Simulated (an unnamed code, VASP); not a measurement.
# Cross-check of InGaAsP (InP/GaAs(110) interface) between VASP and the unnamed code

Aim: how closely do two programs agree when they are given the same cell, functional and k mesh? Of the first pair: The structure shown is the start of the unnamed-code relaxation below; VASP solves that cell, so the two are compared at the walk's first step.

Program: the unnamed code. Level of theory: plane waves, with VASP 6.6.1 beside it; PBEsol. Results are calculated unless marked as measured.

### Step 1. Starting point

The cell holds 32 atoms: 8 In, 8 P, 8 Ga and 8 As. Cell: a = 4.150 Å, b = 5.869 Å, c = 32.387 Å, α = 90.0°, β = 90.0°, γ = 90.0°. The structure's axis is c.

### Step 2. The unnamed code: relaxation, PBEsol

The unnamed code runs on its default PAW (the set named soft_2) files.

The two programs are compared at the cell with which this relaxation starts, whose forces are those of its first step.

The input, input.yaml:

```yaml
crystal:
  lattice:
    - [4.1500096988, 0.0, 0.0]
    - [0.0, 5.869, 0.0]
    - [0.0, 0.0, 32.3868979212]
  atoms:
    - { symbol: In, position: [0.0, 0.000244641, 0.0] }
    - { symbol: P, position: [0.5, 0.749755359, 0.0] }
    - { symbol: In, position: [0.5, 0.500244641, 0.0642478962] }
    - { symbol: P, position: [0.0, 0.249755359, 0.0642478962] }
    - { symbol: In, position: [0.0, 0.000244641, 0.1284957924] }
    - { symbol: P, position: [0.5, 0.749755359, 0.1284957924] }
    - { symbol: In, position: [0.5, 0.500244641, 0.1927436886] }
    - { symbol: P, position: [0.0, 0.249755359, 0.1927436886] }
    - { symbol: In, position: [0.0, 0.000244641, 0.2569915848] }
    - { symbol: P, position: [0.5, 0.749755359, 0.2569915848] }
    - { symbol: In, position: [0.5, 0.500244641, 0.3212394809] }
    - { symbol: P, position: [0.0, 0.249755359, 0.3212394809] }
    - { symbol: In, position: [0.0, 0.000244641, 0.3854873771] }
    - { symbol: P, position: [0.5, 0.749755359, 0.3854873771] }
    - { symbol: In, position: [0.5, 0.500244641, 0.4497352733] }
    - { symbol: P, position: [0.0, 0.249755359, 0.4497352733] }
    - { symbol: Ga, position: [0.0, 0.996944527, 0.5122352733] }
    - { symbol: As, position: [0.5, 0.753055473, 0.5122352733] }
    - { symbol: Ga, position: [0.5, 0.496944527, 0.5729873771] }
    - { symbol: As, position: [0.0, 0.253055473, 0.5729873771] }
    - { symbol: Ga, position: [0.0, 0.996944527, 0.6337394809] }
    - { symbol: As, position: [0.5, 0.753055473, 0.6337394809] }
    - { symbol: Ga, position: [0.5, 0.496944527, 0.6944915848] }
    - { symbol: As, position: [0.0, 0.253055473, 0.6944915848] }
    - { symbol: Ga, position: [0.0, 0.996944527, 0.7552436886] }
    - { symbol: As, position: [0.5, 0.753055473, 0.7552436886] }
    - { symbol: Ga, position: [0.5, 0.496944527, 0.8159957924] }
    - { symbol: As, position: [0.0, 0.253055473, 0.8159957924] }
    - { symbol: Ga, position: [0.0, 0.996944527, 0.8767478962] }
    - { symbol: As, position: [0.5, 0.753055473, 0.8767478962] }
    - { symbol: Ga, position: [0.5, 0.496944527, 0.9375] }
    - { symbol: As, position: [0.0, 0.253055473, 0.9375] }
hamiltonian:
  xc: pbesol
kpoints:
  mp_grid: { grid: [8, 6, 1] }
scf:
  occupations: { method: fermi_dirac, width: 0.01 }
  convergence: { dr2_threshold: 1.0e-09 }
output:
  eigenvalues: true
  write_potential: true
  write_density: true
  volumetric_format: npy
  elf: true
relax:
  cell: { fix: [a, b, alpha, beta, gamma] }
  f_tol: 0.01
  max_steps: 40
checkpoint:
  write: sol.run
  compress: false
  write_wavefunctions: false
```

Run with:

```bash
dft run input.yaml --threads 4 --pin off --max-ram 16384MiB --backend cpu --events-out ev --progress --plain --runs-dir out
```

Numbers of over 12 decimals in the logs are rounded to 6 here.

Output:

```text
Engine: dft, aarch64-unknown-linux-gnu
Pseudopotentials: kind: paw
Pseudopotential: In, paw, valence charge 13, recommended cutoff 420 eV (normal), In.paw
Pseudopotential: P, paw, valence charge 5, recommended cutoff 420 eV (normal), P.paw
Pseudopotential: Ga, paw, valence charge 13, recommended cutoff 420 eV (normal), Ga.paw
Pseudopotential: As, paw, valence charge 15, recommended cutoff 420 eV (normal), As.paw
Functional definition: PBEsol
  exchange = pbesol_x
  correlation = pbesol_c
Crystal: 32 atoms, lattice volume = 788.828 Å³
Basis set: ecut = 420 eV, 15275 PW (Γ), exchange–correlation on 60×80×450 points (8 copies of the dense FFT grid, shifted against one another)
Bands: 221, of which v1, the nominal top of the filled ones, is band 184 counted from 1 (183 counted from 0)
Symmetry: 4 space group operations
Space group: Pmn21 (ITA 31), of the structure as read, at distance tolerance 9.2e-5 Å
k-points: 20 of 48 (time reversal used)
Non-local potential: In, projectors of the file, l = 0: 2, l = 1: 2, l = 2: 2, l = 3: 2
Non-local potential: P, projectors of the file, l = 0: 2, l = 1: 2, l = 2: 2
Non-local potential: Ga, projectors of the file, l = 0: 2, l = 1: 2, l = 2: 3, l = 3: 1
Non-local potential: As, projectors of the file, l = 0: 2, l = 1: 2, l = 2: 3, l = 3: 1
PAW form: soft (Blöchl's): semilocal exchange-correlation on the pseudo side does not see the compensation charge
PAW frozen core: In, regenerated for the run's functional, and the local potential with it (the file was generated under x = pbe(κ = 0.804, μ = 0.219515), c = pbe(β = 0.066725))
PAW frozen core: P, regenerated for the run's functional, and the local potential with it (the file was generated under x = pbe(κ = 0.804, μ = 0.219515), c = pbe(β = 0.066725))
PAW frozen core: Ga, regenerated for the run's functional, and the local potential with it (the file was generated under x = pbe(κ = 0.804, μ = 0.219515), c = pbe(β = 0.066725))
PAW frozen core: As, regenerated for the run's functional, and the local potential with it (the file was generated under x = pbe(κ = 0.804, μ = 0.219515), c = pbe(β = 0.066725))
PAW one-centre angular grid: In, 590 points (default); XC on 64 Gauss nodes
PAW one-centre angular grid: P, 110 points (default); XC on 64 Gauss nodes
PAW one-centre angular grid: Ga, 590 points (default); XC on 64 Gauss nodes
PAW one-centre angular grid: As, 590 points (default); XC on 64 Gauss nodes
Initial density: superposition of atomic densities (neutral atoms: chi_scale 0, normalization atom), corrected by the library's trained network
Initial wavefunctions: pseudopotential atomic-orbital guess
Functional: x = pbesol(κ = 0.804, μ = 0.123457), c = pbesol(β = 0.046)
SCF iter   1: F=—  HF=-118581.281887 eV  |F-HF|=—  |Δ(HF+E_count)|=         —  Δρ=4.65e-3  dr2=2.78e-1  ethr=1.77e-3  ⟨swp⟩=7.3  Hψ=18241  notcnv=0  defer=118
preconditioner: auto → Resta (q_TF=auto, 2.403 Å⁻¹)  ε∞=3.7  [insulator: Δε(μ)=0.094 eV  Ē_g=13.583 eV  σ=0.010 eV  W_gap=0.98  n_scr=190 (ndim 8)  ℏωp=22.4 eV  f_vac=0.059  D(μ)=0.08/eV (n_scr^D=0)  ε∞_Penn≈3.7]
SCF iter   2: F=—  HF=-118581.186977 eV  |F-HF|=—  |Δ(HF+E_count)|=   9.49e-2  Δρ=2.06e-3  dr2=5.73e-2  ethr=7.56e-5  ⟨swp⟩=2.4  Hψ=5990  notcnv=0  defer=618
SCF iter   3: F=—  HF=-118581.175378 eV  |F-HF|=—  |Δ(HF+E_count)|=   1.16e-2  Δρ=5.26e-4  dr2=3.86e-3  ethr=1.56e-5  ⟨swp⟩=3.1  Hψ=5243  notcnv=0  defer=618
SCF iter   4: F=—  HF=-118581.176335 eV  |F-HF|=—  |Δ(HF+E_count)|=   9.56e-4  Δρ=2.56e-4  dr2=1.46e-3  ethr=1.05e-6  ⟨swp⟩=2.6  Hψ=7691  notcnv=0  defer=618
SCF iter   5: F=—  HF=-118581.176459 eV  |F-HF|=—  |Δ(HF+E_count)|=   1.25e-4  Δρ=1.08e-4  dr2=4.54e-4  ethr=3.97e-7  ⟨swp⟩=2.1  Hψ=6806  notcnv=0  defer=618
SCF iter   6: F=—  HF=-118581.176519 eV  |F-HF|=—  |Δ(HF+E_count)|=   6.00e-5  Δρ=4.85e-5  dr2=8.72e-5  ethr=1.23e-7  ⟨swp⟩=2.7  Hψ=4998  notcnv=0  defer=618
SCF iter   7: F=—  HF=-118581.176517 eV  |F-HF|=—  |Δ(HF+E_count)|=   2.03e-6  Δρ=2.16e-5  dr2=3.49e-6  ethr=2.37e-8  ⟨swp⟩=2.6  Hψ=6609  notcnv=0  defer=618
SCF iter   8: F=—  HF=-118581.176454 eV  |F-HF|=—  |Δ(HF+E_count)|=   6.36e-5  Δρ=7.87e-6  dr2=4.10e-7  ethr=9.47e-10  ⟨swp⟩=2.0  Hψ=8100  notcnv=0  defer=618
SCF iter   9: F=—  HF=-118581.176455 eV  |F-HF|=—  |Δ(HF+E_count)|=   7.51e-7  Δρ=2.08e-6  dr2=3.35e-8  ethr=1.11e-10  ⟨swp⟩=2.5  Hψ=7537  notcnv=0  defer=618
SCF iter  10: F=—  HF=-118581.176455 eV  |F-HF|=—  |Δ(HF+E_count)|=   8.89e-8  Δρ=5.80e-7  dr2=3.54e-9  ethr=9.11e-12  ⟨swp⟩=3.0  Hψ=7751  notcnv=0  defer=618
SCF iter  11: F=-118581.176455 eV  HF=-118581.176455 eV  |F-HF|=2.18e-10  |Δ(HF+E_count)|=   5.01e-9  Δρ=2.11e-7  dr2=4.41e-10  ethr=1.00e-12  ⟨swp⟩=15.9  Hψ=32973  notcnv=0
SCF 1 converged in 11 iterations: F = -118581.176455 eV  dr2 = 4.41e-10
[...]
k-point 2: bands = [... 180 lower, 6.2272, 6.2655, 6.3331, 6.4662, 8.0406, 8.0664, 8.4890, 8.5152, ... 33 higher]
  k-point 19: bands = [... 180 lower, 6.0126, 6.0126, 6.2147, 6.2147, 8.2162, 8.2162, 8.9929, 8.9929, ... 33 higher]
--- Relaxed structure (5 steps of the walk, 5 accepted, 1 SCFs on fresh bases) ---
  F+E_penalty+E_count = -118581.44100418 eV   max|allowed force component| = 1.809e-3 eV/Å   (the final SCF, on the basis selected at the relaxed cell)
  cell:  # Å, volume = 788.0183 Å³
    - [4.1500096988, 0, 0]
    - [0, 5.869, 0]
    - [0, 0, 32.353637]
  atoms:
    - { symbol: In, position: [0, -0.011800, -0.000223951] }
    - { symbol: P, position: [0.5, 0.733604, -0.00138799] }
    - { symbol: In, position: [0.5, 0.484699, 0.063409] }
    - { symbol: P, position: [0, 0.233594, 0.064552] }
    - { symbol: In, position: [0, -0.015777, 0.128804] }
    - { symbol: P, position: [0.5, 0.733556, 0.127972] }
    - { symbol: In, position: [0.5, 0.484285, 0.192351] }
    - { symbol: P, position: [0, 0.233790, 0.193035] }
    - { symbol: In, position: [0, -0.015715, 0.257385] }
    - { symbol: P, position: [0.5, 0.733790, 0.256700] }
    - { symbol: In, position: [0.5, 0.484223, 0.320931] }
    - { symbol: P, position: [0, 0.233556, 0.321763] }
    - { symbol: In, position: [0, -0.015301, 0.386326] }
    - { symbol: P, position: [0.5, 0.733594, 0.385183] }
    - { symbol: In, position: [0.5, 0.488200, 0.449959] }
    - { symbol: P, position: [0, 0.233604, 0.451123] }
    - { symbol: Ga, position: [0, 1.009743, 0.511961] }
    - { symbol: As, position: [0.5, 0.770807, 0.513397] }
    - { symbol: Ga, position: [0.5, 0.512252, 0.573447] }
    - { symbol: As, position: [0, 0.269132, 0.572411] }
    - { symbol: Ga, position: [0, 1.012548, 0.633289] }
    - { symbol: As, position: [0.5, 0.768626, 0.634037] }
    - { symbol: Ga, position: [0.5, 0.512498, 0.694764] }
    - { symbol: As, position: [0, 0.268447, 0.694175] }
    - { symbol: Ga, position: [0, 1.012498, 0.754971] }
    - { symbol: As, position: [0.5, 0.768447, 0.755560] }
    - { symbol: Ga, position: [0.5, 0.512548, 0.816446] }
    - { symbol: As, position: [0, 0.268626, 0.815699] }
    - { symbol: Ga, position: [0, 1.012252, 0.876288] }
    - { symbol: As, position: [0.5, 0.769132, 0.877324] }
    - { symbol: Ga, position: [0.5, 0.509743, 0.937774] }
    - { symbol: As, position: [0, 0.270807, 0.936339] }
```

The job ended after 17 min (4 threads of Arm Neoverse V2, shared host; peak memory 4.9 GiB).

The column dr2 measures how far the density is from self-consistency, as an energy; F and HF (Harris–Foulkes) agree once it is small.

### Step 3. VASP: single point, PBEsol, start cell, pair 1

The same cell, functional, mesh and smearing now go to VASP, with its own data sets.

Lines of VASP's logs that name or quote its potential files are left out.

The input, INCAR:

```
SYSTEM = InGaAsP
PREC = Accurate
ENCUT = 400
EDIFF = 1E-06
NELM = 120
ISMEAR = -1
SIGMA = 0.01
LREAL = Auto
ALGO = Normal
GGA = PS
NBANDS = 168
LORBIT = 11
LWAVE = .FALSE.
LCHARG = .FALSE.
ISIF = 2
LASPH = .TRUE.
GGA_COMPAT = .FALSE.
EFERMI = MIDGAP
KPAR = 4
```

The input, POSCAR:

```
InGaAsP
1.0
    4.1500100000      0.0000000000      0.0000000000
    0.0000000000      5.8690000000      0.0000000000
    0.0000000000      0.0000000000     32.3868980000
In P Ga As
8 8 8 8
Direct
    0.0000000000      0.0002446754      0.0000000000
    0.5000000000      0.5002446754      0.0642478943
    0.0000000000      0.0002446754      0.1284957886
    0.5000000000      0.5002446754      0.1927436830
    0.0000000000      0.0002446754      0.2569915772
    0.5000000000      0.5002446754      0.3212394716
    0.0000000000      0.0002446754      0.3854873659
    0.5000000000      0.5002446754      0.4497352602
    0.5000000000      0.7497553246      0.0000000000
    0.0000000000      0.2497553246      0.0642478943
    0.5000000000      0.7497553246      0.1284957886
    0.0000000000      0.2497553246      0.1927436830
    0.5000000000      0.7497553246      0.2569915772
    0.0000000000      0.2497553246      0.3212394716
    0.5000000000      0.7497553246      0.3854873659
    0.0000000000      0.2497553246      0.4497352602
    0.0000000000      0.9969444539      0.5122352718
    0.5000000000      0.4969444539      0.5729873698
    0.0000000000      0.9969444539      0.6337394831
    0.5000000000      0.4969444539      0.6944915811
    0.0000000000      0.9969444539      0.7552436791
    0.5000000000      0.4969444539      0.8159957770
    0.0000000000      0.9969444539      0.8767478904
    0.5000000000      0.4969444539      0.9374999884
    0.5000000000      0.7530555461      0.5122352718
    0.0000000000      0.2530555461      0.5729873698
    0.5000000000      0.7530555461      0.6337394831
    0.0000000000      0.2530555461      0.6944915811
    0.5000000000      0.7530555461      0.7552436791
    0.0000000000      0.2530555461      0.8159957770
    0.5000000000      0.7530555461      0.8767478904
    0.0000000000      0.2530555461      0.9374999884
```

The input, KPOINTS:

```
Automatic mesh
0
Gamma
8 6 1
0 0 0
```

Potentials, in the order of the species: In_d, P, Ga_d and As (PBE family, release 64).

Run with:

```bash
mpirun -np 4 vasp_std
```

Output:

```text
[banner, memory and clock lines left out]
running    4 mpi-ranks, on    1 nodes
[...]
|                                                                             |
|               ----> ADVICE to this user running VASP <----                  |
|                                                                             |
|     You enforced a specific xc type in the INCAR file but a different       |
|     [... a line on the potential file left out ...]
|     I HOPE YOU KNOW WHAT YOU ARE DOING!                                     |
|                                                                             |

 LDA part: xc-table for (Slater+PW92), standard interpolation
 POSCAR, INCAR and KPOINTS ok, starting setup
[...]
entering main loop
       N       E                     dE             d eps       ncg     rms          rms(c)
DAV:   1     0.315940295456E+04    0.31594E+04   -0.10202E+05  6720   0.186E+03
DAV:   2     0.566472648836E+03   -0.25929E+04   -0.25324E+04  6888   0.550E+02
DAV:   3    -0.653670677522E+02   -0.63184E+03   -0.59397E+03  7824   0.237E+02
DAV:   4    -0.144465222739E+03   -0.79098E+02   -0.76887E+02  8328   0.753E+01
[...]
DAV:  15    -0.145374555669E+03   -0.14493E-05   -0.65175E-05  8680   0.683E-02    0.150E-02
DAV:  16    -0.145374559976E+03   -0.43076E-05   -0.46313E-05  8208   0.272E-02    0.621E-03
DAV:  17    -0.145374560196E+03   -0.21973E-06   -0.35135E-06  5136   0.146E-02
   1 F= -.14537456E+03 E0= -.14537455E+03  d E =-.140199E-04
```

Hardware: 4 MPI ranks of AMD EPYC 7R43 (Zen 3), shared host.

OUTCAR, selected parts (step 3):

```text
  Total      -12.8483574    -10.2396690      0.3670411      0.0000000      0.0000000      0.0000000
  in kB      -26.0960986    -20.7976322      0.7454914      0.0000000      0.0000000      0.0000000
  external PRESSURE =     -15.3827464 kB  Pullay stress =       0.0000000 kB

 POSITION                                       TOTAL-FORCE (eV/Angst)
 -----------------------------------------------------------------------------------
      0.00000      0.00144      0.00000         0.000000     -0.514939      0.734235
      2.07500      2.93594      2.08079         0.000000      0.009485     -0.002900
      0.00000      0.00144      4.16158         0.000000      0.013872     -0.000231
      2.07500      2.93594      6.24237         0.000000      0.000793      0.001697
      0.00000      0.00144      8.32316         0.000000      0.000793     -0.001697
      2.07500      2.93594     10.40395         0.000000      0.013872      0.000231
      0.00000      0.00144     12.48474         0.000000      0.009485      0.002900
      2.07500      2.93594     14.56553         0.000000     -0.514939     -0.734235
      2.07500      4.40031      0.00000         0.000000     -0.603177     -0.604507
      0.00000      1.46581      2.08079         0.000000     -0.042709      0.054608
      2.07500      4.40031      4.16158         0.000000     -0.005589      0.001562
      0.00000      1.46581      6.24237         0.000000     -0.002928      0.004929
      2.07500      4.40031      8.32316         0.000000     -0.002928     -0.004929
      0.00000      1.46581     10.40395         0.000000     -0.005589     -0.001562
[...]
-----------------------------------------------------------------------------------
    total drift:                                0.000000     -0.028616     -0.000118

  FREE ENERGIE OF THE ION-ELECTRON SYSTEM (eV)
  ---------------------------------------------------
  free  energy   TOTEN  =      -145.3745601959 eV

  energy  without entropy=     -145.3745461760  energy(sigma->0) =     -145.37455319

[... 3 further parts left out ...]
[key lines of the parts left out:]
E-fermi :   4.3395
```

The run ends at a pressure of -1.54 GPa, with forces up to 1.1 eV/Å.

### Step 4. Comparison

Known differences besides the potentials themselves: the data sets hold 368 valence electrons in the unnamed code (on its default PAW (the set named soft_2) files) and 288 in VASP; the cutoff is 420 eV in the unnamed code and 400 eV in VASP (PREC = Accurate, projectors in real space); the unnamed code makes its cores anew for this functional, VASP keeps those of its PBE data sets. Total energies have different zeros and are not compared.

Forces on 8 of the 32 atoms, those with the largest forces and the largest differences (eV/Å; atoms numbered as in POSCAR):

```csv
atom,"unnamed code x, y, z","VASP x, y, z"
In1,"0.000, -0.507, 0.722","0.000, -0.515, 0.734"
In8,"0.000, -0.507, -0.722","0.000, -0.515, -0.734"
P9,"0.000, -0.603, -0.604","0.000, -0.603, -0.605"
P16,"0.000, -0.603, 0.604","0.000, -0.603, 0.605"
Ga24,"0.000, 0.353, 0.523","0.000, 0.357, 0.530"
As25,"0.000, 0.757, 0.786","0.000, 0.756, 0.788"
As28,"0.000, -0.002, -0.007","0.000, 0.003, -0.015"
As32,"0.000, 0.757, -0.786","0.000, 0.756, -0.788"
```

The forces differ by 3.3 meV/Å r.m.s., which is 1.3 % of the r.m.s. force of 0.256 eV/Å (both taken over all components).

### Step 5. The unnamed code: relaxation, PBEsol

This run makes the geometry at which the two programs are then compared. The cell compared in this pair holds 788.02 Å³, against 788.83 Å³ for the pair before.

The structure compared here is the end of the unnamed-code relaxation.

This is the run of step 2 again, met here at its other cell.

(Continued in part 2 of 2.)

[Lines on the potential files, build, host, timing and source positions are cut from VASP's logs without a mark.]

[Logs are printed without paths, hosts, clocks, repeated set-up lines and the standing remarks that a program may print on its own settings, such as how far it seeks lower states.]

[Hosts, paths, dates, database ids (printed as entryN), source tags and the programs' standing remarks are cut or masked in the printed files.]

[VASP runs that did not converge can be left out without a line of their own.]
